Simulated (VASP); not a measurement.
All values below come from PBE GGA, VASP's PBE PAW potentials (set 64) (plane waves; VASP).

The input files of a VASP run:

### KPOINTS
```
Automatic mesh
0
Gamma
7 7 5
0 0 0
```

File POSCAR:
```
Se
1
    1.7262696888    -2.9899865330     0.0000000000
    1.7262696888     2.9899865330     0.0000000000
    0.0000000000     0.0000000000     5.1061592089
Se
3
Direct
  0.0000000000   0.2984756401   0.6666670000
  0.7015243599   0.7015243599   0.0000000000
  0.2984756401   0.0000000000   0.3333330000
```

### INCAR
```
SYSTEM = Se
PREC = Accurate; ENCUT = 500; LREAL = .False.
LASPH = .True.
EDIFF = 1E-6; NELM = 100; ALGO = Normal
LMAXMIX = 4
ISMEAR = 0; SIGMA = 0.05
GGA = PE
IBRION = 2; NSW = 40; ISIF = 3
EDIFFG = -0.02; PSTRESS = 450
LWAVE = .False.; LCHARG = .False.
```

POTCAR, in this order: Se (PBE.64 set). Program: vasp_std.

Energy and stress use the plane-wave basis of the starting cell.

Q: What does the run give for the energy per atom (σ→0), volume per atom, band gap (on the k-mesh)?

A: 
The energy per atom (σ→0) is -243.4 kJ/mol-atom, the band gap (on the k-mesh) is none (metal, semimetal or under 0.01 eV) and the volume per atom is 15.51 Å³/atom.

**OSZICAR**
```
...
DAV:   2    -0.756712205843E+01    0.12308E-06   -0.63922E-06   997   0.183E-02
  25 F= 0.55013130E+01 E0= 0.55017823E+01  d E =-.518924E-04
       N       E                     dE             d eps       ncg     rms          rms(c)
DAV:   1    -0.756970141453E+01   -0.25792E-02   -0.24462E-03   852   0.325E-01    0.308E-02
DAV:   2    -0.756970221184E+01   -0.79732E-06   -0.82687E-05   977   0.665E-02    0.149E-02
DAV:   3    -0.756969847207E+01    0.37398E-05   -0.30226E-06   744   0.129E-02    0.486E-03
DAV:   4    -0.756969803840E+01    0.43367E-06   -0.81919E-07   491   0.726E-03
  26 F= 0.55012868E+01 E0= 0.55016996E+01  d E =-.262217E-04
```

The run starts from Se in the trigonal chain structure and relaxes it under an external pressure of 45 GPa. The chains are lost on the way: the internal coordinate goes from 0.298 to 0.334, practically 1/3, which makes a rhombohedral lattice where each atom has six equally near neighbours. The results belong to that structure, which needn't be the stable phase at this pressure. F and E0 in the OSZICAR include the pressure–volume term, while the energy per atom given above doesn't. Symmetry was kept, so distortions that lower it aren't found. The k-mesh is coarse (spacing up to 0.33 per Å, 2π included), so the numbers may not be converged in it.
